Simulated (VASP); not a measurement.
Calculation: PBE GGA with D4 dispersion, VASP's PBE PAW potentials (set 64) (plane waves; VASP).

VASP input:

File KPOINTS:
```
k-points along high-symmetry lines
10
Line-mode
Reciprocal
  0.000000   0.000000   0.000000 ! GAMMA
  0.000000   0.000000   0.500000 ! X

  0.000000   0.000000   0.500000 ! X
  0.250000   0.250000   0.250000 ! P

  0.250000   0.250000   0.250000 ! P
  0.000000   0.500000  -0.000000 ! N

  0.000000   0.500000  -0.000000 ! N
  0.000000   0.000000   0.000000 ! GAMMA

  0.000000   0.000000   0.000000 ! GAMMA
  0.500000   0.500000  -0.500000 ! M

  0.500000   0.500000  -0.500000 ! M
  0.292017   0.707983  -0.292017 ! S

 -0.292017   0.292017   0.292017 ! S_0
  0.000000   0.000000   0.000000 ! GAMMA

  0.000000   0.000000   0.500000 ! X
 -0.084034   0.084034   0.500000 ! R

  0.500000   0.500000  -0.084034 ! G
  0.500000   0.500000  -0.500000 ! M
```

**POSCAR**
```
WSi2
1
   -1.5984650244     1.5984650244     3.9051911511
    1.5984650244    -1.5984650244     3.9051911511
    1.5984650244     1.5984650244    -3.9051911511
Si W
2 1
Direct
  0.6659663786   0.6659663786   0.0000000000
  0.3340336214   0.3340336214   1.0000000000
  0.0000000000   0.0000000000   0.0000000000
```

### INCAR
```
SYSTEM = WSi2
PREC = Accurate; ENCUT = 520; LREAL = .FALSE.
LASPH = .TRUE.; ICHARG = 11
EDIFF = 1E-7; NELM = 100; ALGO = Normal
LMAXMIX = 6
ISMEAR = 0; SIGMA = 0.05
GGA = PE; IVDW = 13
LWAVE = .FALSE.; LCHARG = .FALSE.; LORBIT = 11
```

POTCAR, in this order: Si W_sv (PBE.64 set). Program: vasp_std. Read from the step before: CHGCAR.

The resulting files:

### OSZICAR
```
       N       E                     dE             d eps       ncg     rms          rms(c)
DAV:   1     0.127178820220E+03    0.12718E+03   -0.11334E+04  2700   0.149E+03
DAV:   2    -0.197420143939E+02   -0.14692E+03   -0.14475E+03  3141   0.356E+02
DAV:   3    -0.236753912533E+02   -0.39334E+01   -0.37780E+01  3680   0.505E+01
DAV:   4    -0.237050423417E+02   -0.29651E-01   -0.29622E-01  3050   0.508E+00
DAV:   5    -0.237054339376E+02   -0.39160E-03   -0.39156E-03  3638   0.588E-01
DAV:   6    -0.237054440982E+02   -0.10161E-04   -0.10161E-04  3197   0.920E-02
DAV:   7    -0.237054444464E+02   -0.34819E-06   -0.34706E-06  3638   0.158E-02
DAV:   8    -0.237054444580E+02   -0.11630E-07   -0.12772E-07  2946   0.304E-03
   1 F= -.25443560E+02 E0= -.25443107E+02  d E =-.906807E-03
```

File OUTCAR:
```
 val. band max:       12.2384166550   @ k =   0.2500   0.2500   0.2500

 cond. band min:      12.2882121161   @ k =   0.0000   0.0000   0.0556



 k-point     1 :       0.0000    0.0000    0.0000
  band No.  band energies     occupation
      1     -61.6701      2.00000
      2     -25.9495      2.00000
      3     -25.9130      2.00000
      4     -25.9130      2.00000
      5      -2.0449      2.00000
      6       5.2199      2.00000
      7       8.3896      2.00000
      8       8.7792      2.00000
      9       9.2702      2.00000
     10       9.2702      2.00000
     11      12.8086      0.00000
     12      14.9666      0.00000
     13      15.0128      0.00000
     14      15.3119      0.00000
     15      15.3119      0.00000

 k-point     2 :       0.0000    0.0000    0.0556
  band No.  band energies     occupation
      1     -61.6696      2.00000
      2     -25.9482      2.00000
      3     -25.9198      2.00000
      4     -25.9190      2.00000
      5      -1.9432      2.00000
      6       5.3135      2.00000
      7       8.0273      2.00000
      8       8.8031      2.00000
      9       9.0000      2.00000
     10       9.6463      2.00000
     11      12.2882      0.55545
     12      14.8183      0.00000
     13      15.3358      0.00000
     14      15.3883      0.00000
     15      15.4205      0.00000

 k-point     3 :       0.0000    0.0000    0.1111
  band No.  band energies     occupation
      1     -61.6682      2.00000
      2     -25.9444      2.00000
      3     -25.9392      2.00000
      4     -25.9362      2.00000
      5      -1.6428      2.00000
      6       5.5784      2.00000
      7       7.4979      2.00000
      8       8.3589      2.00000
      9       8.8786      2.00000
     10      10.1525      2.00000
     11      11.1655      2.00000
     12      14.6224      0.00000
     13      15.5893      0.00000
     14      15.6452      0.00000
     15      15.9919      0.00000

...
```

The density is held fixed in this step, so its total energy and stress have no physical meaning. Unless said otherwise, spin-orbit coupling is left out, though it shifts the bands of the heavy elements here.

The compound is WSi2 in the MoSi2 type structure. It was relaxed first. It is a metal at this level: band 11 crosses the Fermi level, so the "val. band max" and "cond. band min" in OUTCAR are only the nearest sampled levels below and above it, not the edges of a gap.
